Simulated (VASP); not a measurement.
O vacancy (on the site with six La neighbours) in a 90-atom supercell of La$_{2}$O$_{3}$ (space group P-3m1). The numbers are results of PBE GGA, VASP's PBE PAW potentials (set 64) (plane waves; VASP), not measurements. Settings: PREC = Normal, LREAL = Auto, EDIFF = 1E-5, 400 eV cut-off, 1×1×1 Γ-centred mesh, Gaussian smearing of 0.050 eV, potentials La O.

The supercell is sampled at Γ alone, which is coarse: total energies, pressure and levels can be off, energies of defects by several tenths of an eV.

The cell is small, and no image-charge or alignment corrections are applied, so charged states are rough. Cells without a magnetic element ran without spin where the electron count is even or the host is a metal, so triplet states are missed.

```csv
charge q,"E(defect, q) − E(host) (eV)"
+2,-6.074
+1,2.131
0,11.048
-1,20.596
```

In the host supercell the valence-band maximum lies at 5.787 eV and the gap is 3.92 eV.

Task: With the elements' solids or diatomic molecules as reservoirs (μ(O) = -4.944 eV), what is the formation energy of the neutral defect?

Result: E_f = 11.048 + (-4.944) = 6.10 eV. (PBE overbinds O₂, which shifts this value.)

Task: Where do the levels between neighbouring charge states lie, counted from the valence-band maximum?

Result: With ε(q/q−1) = E(q−1) − E(q) − E_VBM: ε(+2/+1) = 2.42 eV, inside the gap; ε(+1/0) = 3.13 eV, inside the gap; ε(0/-1) = 3.76 eV, nominally inside the gap. In the -1 cell, though, the added electron spreads over all La atoms, as in the conduction band, so this last value is not the level of an electron bound to the vacancy. Further states are not part of this set, so this doesn't settle which are stable.

Runs of the series that failed, ran out of time, didn't relax or are held back are left out.

Charges +1 and -1 ran spin-polarised with one unpaired electron, +2 and 0 without spin.
